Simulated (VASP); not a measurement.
# Ba3Sr (Pm-3m) in VASP: notebook

Ba3Sr is run at these levels: PBEsol; tasks: single point.

All numbers are computed with VASP 6.6.1; they aren't measurements. Logs are shortened: lines on timing, memory, paths and dates and some standing lists are left out, and cuts for length are marked.

**1. The cell of the first run**

The structure is cubic, space group Pm-3m (No. 221). The conventional cell has a = 6.153 Å, b = 6.153 Å, c = 6.153 Å, α = 90.00°, β = 90.00°, γ = 90.00°. Sr (site symmetry m-3m) has 12 Ba at 4.35 Å within 5.7 Å. Within 5.7 Å of Ba (site symmetry 4/mmm) lie 4 Sr at 4.35 Å and 8 Ba at 4.35 Å.

**2. Single point, PBEsol**

The input, INCAR:

```
  PREC = Accurate
  ENCUT = 500
  EDIFF = 1E-6
  ISMEAR = 0
  SIGMA = 0.1
  LREAL = False
  LASPH = True
  NELM = 120
  ALGO = Normal
  ISIF = 2
  LWAVE = False
  LCHARG = True
  GGA = PS
  LELF = True
  LVHAR = True
  NBANDS = 28
  GGA_COMPAT = False
```

The input, KPOINTS:

```
regular mesh
0
Gamma
  3 3 3
```

The input, POSCAR:

```
Ba3Sr
1.0
    6.1528835525      0.0000000000      0.0000000000
    0.0000000000      6.1528835525      0.0000000000
    0.0000000000      0.0000000000      6.1528835525
Sr Ba
1 3
Direct
    0.0000000000      0.0000000000      0.0000000000
    0.0000000000      0.5000000000      0.5000000000
    0.5000000000      0.0000000000      0.5000000000
    0.5000000000      0.5000000000      0.0000000000
```

Potentials or basis: VASP PAW PBE potentials, release 64 (Sr_sv, Ba_sv).

Started as:

```sh
$ cat potpaw_PBE.64/Sr_sv/POTCAR potpaw_PBE.64/Ba_sv/POTCAR > POTCAR
$ mpirun -np 1 vasp_std > vasp.out
```

OUTCAR:

```text
PREC = Accurate
   ENCUT = 500
   EDIFF = 1E-6
   ISMEAR = 0
   LREAL = False
   LASPH = True
   NELM = 120
   ISIF = 2
   GGA = PS

 ion  position               nearest neighbor table
   1  0.000  0.000  0.000-   2 4.35   3 4.35   4 4.35   2 4.35   3 4.35   2 4.35   4 4.35   2 4.35
                             3 4.35   4 4.35   3 4.35   4 4.35
   2  0.000  0.500  0.500-   1 4.35   3 4.35   4 4.35   1 4.35   4 4.35   1 4.35   3 4.35   1 4.35
                             3 4.35   4 4.35   4 4.35   3 4.35
   3  0.500  0.000  0.500-   1 4.35   2 4.35   4 4.35   1 4.35   4 4.35   2 4.35   4 4.35   4 4.35
                             1 4.35   2 4.35   1 4.35   2 4.35
   4  0.500  0.500  0.000-   1 4.35   2 4.35   3 4.35   2 4.35   3 4.35   1 4.35   3 4.35   3 4.35
                             1 4.35   2 4.35   2 4.35   1 4.35

  LATTYP: Found a simple cubic cell.
 ALAT       =     6.1528835525

  Lattice vectors:

 A1 = (   6.1528835525,   0.0000000000,   0.0000000000)
 A2 = (   0.0000000000,   6.1528835525,   0.0000000000)
 A3 = (   0.0000000000,   0.0000000000,   6.1528835525)

Analysis of symmetry for initial positions (statically):
=====================================================================
 Subroutine PRICEL returns:
 Original cell was already a primitive cell.

 Routine SETGRP: Setting up the symmetry group for a
 simple cubic supercell.

 Subroutine GETGRP returns: Found 48 space group operations
 (whereof 48 operations were pure point group operations)
 out of a pool of 48 trial point group operations.

The static configuration has the point symmetry O_h .

Analysis of symmetry for dynamics (positions and initial velocities):
=====================================================================
 Subroutine PRICEL returns:
 Original cell was already a primitive cell.

 Routine SETGRP: Setting up the symmetry group for a
 simple cubic supercell.

 Subroutine GETGRP returns: Found 48 space group operations
 (whereof 48 operations were pure point group operations)
 out of a pool of 48 trial point group operations.

The dynamic configuration has the point symmetry O_h .

 Subroutine INISYM returns: Found 48 space group operations
 (whereof 48 operations are pure point group operations),
 and found     1 'primitive' translations

----------------------------------------------------------------------------------------

                                     Primitive cell

  volume of cell :     232.9357

[... 70 lines left out ...]
   NELM   =    120;   NELMIN=  2; NELMDL= -5     # of ELM steps
   EDIFF  = 0.1E-05   stopping-criterion for ELM
   LREAL  =      F    real-space projection
   EDIFFG = 0.1E-04   stopping-criterion for IOM
   NSW    =      0    number of steps for IOM
   IBRION =     -1    ionic relax: 0-MD 1-quasi-New 2-CG
   NFREE  =      0    steps in history (QN), initial steepest desc. (CG)
   ISIF   =      2    stress and relaxation
   ISYM   =      2    0-nonsym 1-usesym 2-fastsym
   POTIM  = 0.5000    time-step for ionic-motion
   TEBEG  =    0.0;   TEEND  =   0.0 temperature during run
   PSTRESS=    0.0 pullay stress
   NELECT =      40.0000    total number of electrons
   NUPDOWN=      -1.0000    fix difference up-down
   EMIN   =  10.00;   EMAX   =-10.00  energy-range for DOS
   EFERMI =   0.00;   METHOD = LEGACY
   ISMEAR =     0;   SIGMA  =   0.10  broadening in eV -4-tet -1-fermi 0-gaus
   EFERMI_NEDOS =   21; number of points for ismear=-14 and -15
   IALGO  =     38    algorithm
   IMIX   =      4    mixing-type and parameters
     AMIX     =   0.40;   BMIX     =  1.00
     AMIX_MAG =   1.60;   BMIX_MAG =  1.00
  volume/ion in A,a.u.               =      58.23       392.98
  Fermi-wavevector in a.u.,A,eV,Ry     =   0.909947  1.719551 11.265674  0.828004
  Thomas-Fermi vector in A             =   2.034052
   LORBIT       =      0    0 simple, 1 ext, 2 COOP (PROOUT), +10 PAW based schemes
   GGA     = PS    functional components
   LHFCALC =     F    Hartree Fock is set to
   AEXX    =    0.0000 exact exchange contribution
   IVDW    =     0    specifies the selected vdW correction
   LEPSILON=     F    determine dielectric tensor
   LRPA    =     F    only Hartree local field effects (RPA)
 non-spin polarized calculation
 Gauss-broadening in eV      SIGMA  =   0.10
  energy-cutoff  :      500.00
  volume of cell :      232.94
 maximum number of plane-waves:      5932
 NGX is ok and might be reduce to    48
   NGX = 23   NGY = 23   NGZ = 23

 number of electron      40.0000000 magnetization

 Free energy of the ion-electron system (eV)
  ---------------------------------------------------
  ext. energy  EPLUGINS =         0.00000000
  ---------------------------------------------------
  free energy    TOTEN  =        -8.21308168 eV

  energy without entropy =       -8.16356980  energy(sigma->0) =       -8.18832574

 E-fermi :   1.7795     XC(G=0):  -7.6401

 val. band max:        1.5839403382   @ k =   0.0000   0.0000   0.0000
 cond. band min:       1.7905734794   @ k =   0.3333   0.3333   0.0000
 fundamental gap:      0.2066331412
 Fermi energy:         1.7795055071

 k-point     1 :       0.0000    0.0000    0.0000
  band No.  band energies     occupation
      1     -34.7291      2.00000
      2     -27.0758      2.00000
      3     -27.0190      2.00000
      4     -27.0190      2.00000
      5     -16.7342      2.00000
      6     -16.7342      2.00000
[... 113 lines left out ...]
     27       3.2481      0.00000
     28       3.7037      0.00000

------------------------ aborting loop because EDIFF is reached ----------------------------------------

  FORCE on cell =-STRESS in cart. coord.  units (eV):
  Direction    XX          YY          ZZ          XY          YZ          ZX
  --------------------------------------------------------------------------------------
  -------------------------------------------------------------------------------------
  Total        0.0231905      0.0231905      0.0231905      0.0000000      0.0000000      0.0000000
  in kB        0.1595090      0.1595090      0.1595090      0.0000000      0.0000000      0.0000000
  external PRESSURE =       0.1595090 kB  Pullay stress =       0.0000000 kB

 VOLUME and BASIS-vectors are now :
 -----------------------------------------------------------------------------
  energy-cutoff  :      500.00
  volume of cell :      232.94
      direct lattice vectors                 reciprocal lattice vectors
     6.152883552  0.000000000  0.000000000     0.162525423  0.000000000  0.000000000
     0.000000000  6.152883552  0.000000000     0.000000000  0.162525423  0.000000000
     0.000000000  0.000000000  6.152883552     0.000000000  0.000000000  0.162525423

 POSITION                                       TOTAL-FORCE (eV/Angst)
 -----------------------------------------------------------------------------------
      0.00000      0.00000      0.00000         0.000000      0.000000      0.000000
      0.00000      3.07644      3.07644         0.000000      0.000000      0.000000
      3.07644      0.00000      3.07644         0.000000      0.000000      0.000000
      3.07644      3.07644      0.00000         0.000000      0.000000      0.000000
 -----------------------------------------------------------------------------------
    total drift:                                0.000000     -0.000000     -0.000000

  FREE ENERGIE OF THE ION-ELECTRON SYSTEM (eV)
  ---------------------------------------------------
  free  energy   TOTEN  =        -8.2130816780 eV

  energy  without entropy=       -8.1635697985  energy(sigma->0) =       -8.18832574
```

OSZICAR:

```text
N       E                     dE             d eps       ncg     rms          rms(c)
DAV:   1     0.294271270725E+03    0.29427E+03   -0.16618E+04   224   0.117E+03
DAV:   2     0.112524694067E+02   -0.28302E+03   -0.27852E+03   328   0.241E+02
DAV:   3    -0.741542624308E+01   -0.18668E+02   -0.17980E+02   292   0.605E+01
DAV:   4    -0.826126915854E+01   -0.84584E+00   -0.84303E+00   372   0.900E+00
DAV:   5    -0.827349284118E+01   -0.12224E-01   -0.12214E-01   288   0.886E-01    0.101E+01
DAV:   6    -0.822692122842E+01    0.46572E-01   -0.86578E-02   284   0.107E+00    0.618E+00
DAV:   7    -0.821445631957E+01    0.12465E-01   -0.12918E-01   324   0.149E+00    0.358E-01
DAV:   8    -0.821308222143E+01    0.13741E-02   -0.20402E-02   288   0.346E-01    0.107E-01
DAV:   9    -0.821307284772E+01    0.93737E-05   -0.69489E-04   288   0.757E-02    0.590E-02
DAV:  10    -0.821308102294E+01   -0.81752E-05   -0.57091E-05   328   0.345E-02    0.121E-02
DAV:  11    -0.821308167796E+01   -0.65502E-06   -0.77616E-06   240   0.811E-03
   1 F= -.82130817E+01 E0= -.81883257E+01  d E =-.495119E-01
```

stdout:

```text
POSCAR found type information on POSCAR SrBa
 POSCAR found :  2 types and       4 ions
 scaLAPACK will be used
 -----------------------------------------------------------------------------
|                                                                             |
|                                                                             |
|     You enforced a specific xc type in the INCAR file but a different       |
|     I HOPE YOU KNOW WHAT YOU ARE DOING!                                     |
|                                                                             |
 -----------------------------------------------------------------------------

 LDA part: xc-table for (Slater+PW92), standard interpolation
 POSCAR, INCAR and KPOINTS ok, starting setup
 FFT: planning ... GRIDC
 FFT: planning ... GRID_SOFT
 FFT: planning ... GRID
 WAVECAR not read
 entering main loop
```

Wall time 33 s (1 thread of Intel Xeon (Emerald Rapids), shared host); peak memory 0.31 GiB.

Results:

| Property | Result |
| --- | --- |
| Free energy | -8.2131 eV |
| Pressure | 0.0 GPa |
| Band gap on the k mesh | zero (bands 20 and 21 overlap by 0.21 eV) |

Levels at points of the mesh, in eV from the Fermi level:
```csv
k point,band 17,band 18,band 19,band 20,band 21,band 22,band 23,band 24
"(0.00, 0.00, 0.00)",-3.13,-1.14,-0.79,-0.79,-0.20,-0.20,-0.20,1.86
```

Caveat: the PAW data sets were made with another functional, which shifts forces and pressure a little; spin-orbit coupling is left out, which moves the levels of the heavy elements.

**3. Single point, PBEsol**

This run uses another cell than the first one, of 57.08 Å³/atom.

The input, INCAR:

```
SYSTEM = Ba3Sr
  ALGO = Normal
  EDIFF = 1E-6
  ENCUT = 500
  GGA = PS
  GGA_COMPAT = .FALSE.
  ISIF = 2
  ISMEAR = 0
  LASPH = .TRUE.
  LCHARG = .FALSE.
  LREAL = .FALSE.
  LWAVE = .FALSE.
  NBANDS = 28
  NELM = 120
  PREC = Accurate
  SIGMA = 0.1
```

The input, KPOINTS:

```
k-points
0
G
  3 3 3
  0 0 0
```

The input, POSCAR:

```
Ba3Sr
1.0
    6.1119993979      0.0000000000      0.0000000000
    0.0000000000      6.1119993979      0.0000000000
    0.0000000000      0.0000000000      6.1119993979
Sr Ba
1 3
Direct
    0.0000000000      0.0000000000      0.0000000000
    0.0000000000      0.5000000000      0.5000000000
    0.5000000000      0.0000000000      0.5000000000
    0.5000000000      0.5000000000      0.0000000000
```

Potentials or basis: VASP PAW PBE potentials, release 64 (Sr_sv, Ba_sv).

Started as:

```sh
$ cat potpaw_PBE.64/Sr_sv/POTCAR potpaw_PBE.64/Ba_sv/POTCAR > POTCAR
$ mpirun -np 1 vasp_std > vasp.out
```

Run time: 30 s. Hardware: 1 thread of Intel Xeon 8481C, shared host; peak memory 0.31 GiB.

The run converged. Its results:

| Quantity | Value |
| --- | --- |
| Free energy | -8.2099 eV |
| Pressure | 0.2 GPa |
| Band gap on the k mesh | zero (bands 20 and 21 overlap by 0.24 eV) |

Levels at points of the mesh, in eV from the Fermi level:
```tsv
k point	band 18	band 19	band 20	band 21	band 22	band 23
(0.00, 0.00, 0.00)	-1.17	-0.81	-0.81	-0.22	-0.22	-0.22
```

Caveat: the PAW data sets were made with another functional, which shifts forces and pressure a little; spin-orbit coupling is left out, which moves the levels of the heavy elements.

**4. Single point, PBEsol**

This run uses another cell than the first one, of 57.66 Å³/atom.

The input, INCAR:

```
SYSTEM = Ba3Sr
ALGO = Normal ; EDIFF = 1E-6
ENCUT = 500 ; GGA = PS
GGA_COMPAT = .FALSE. ; ISIF = 2
ISMEAR = 0 ; LASPH = .TRUE.
LCHARG = .FALSE. ; LREAL = .FALSE.
LWAVE = .FALSE. ; NBANDS = 28
NELM = 120 ; PREC = Accurate
SIGMA = 0.1
```

KPOINTS is that of step 3.

The input, POSCAR:

```
Ba3Sr
1.0
    6.1325096167      0.0000000000      0.0000000000
    0.0000000000      6.1325096167      0.0000000000
    0.0000000000      0.0000000000      6.1325096167
Sr Ba
1 3
Direct
    0.0000000000      0.0000000000      0.0000000000
    0.0000000000      0.5000000000      0.5000000000
    0.5000000000      0.0000000000      0.5000000000
    0.5000000000      0.5000000000      0.0000000000
```

Started as:

```sh
$ cat potpaw_PBE.64/Sr_sv/POTCAR potpaw_PBE.64/Ba_sv/POTCAR > POTCAR
$ mpirun -np 1 vasp_std > vasp.out
```

It took 19 s on 1 thread of Intel Xeon 8481C, shared host; peak memory 0.32 GiB.

The run converged. Its results:

```
Free energy            : -8.2122 eV
Pressure               : 0.1 GPa
Band gap on the k mesh : zero (bands 20 and 21 overlap by 0.22 eV)
```

Levels at points of the mesh, in eV from the Fermi level:
```tsv
k point	band 18	band 19	band 20	band 21	band 22	band 23
(0.00, 0.00, 0.00)	-1.16	-0.80	-0.80	-0.21	-0.21	-0.21
```

Caveat: the PAW data sets were made with another functional, which shifts forces and pressure a little; spin-orbit coupling is left out, which moves the levels of the heavy elements.

**5. The runs side by side**

```tsv
cell	gap on the mesh (eV)	pressure (GPa)
a = 6.153 Å, 4 atoms	none	0.0
a = 6.112 Å, 4 atoms	none	0.2
a = 6.133 Å, 4 atoms	none	0.1
```

Alike in all rows: task single point; level PBEsol; potentials or basis VASP PAW PBE potentials, release 64 (Sr_sv, Ba_sv); no spin polarisation; k mesh 3 × 3 × 3; cutoff (eV) 500; smearing gaussian 0.1 eV.

Caveats: the PAW data sets were made with another functional, which shifts forces and pressure a little; spin-orbit coupling is left out, which moves the levels of the heavy elements.

Total energies depend on the potentials used, so only differences within one code and one set of settings carry meaning.

The gap in the log of VASP goes by the Fermi energy; the results here count the filled bands.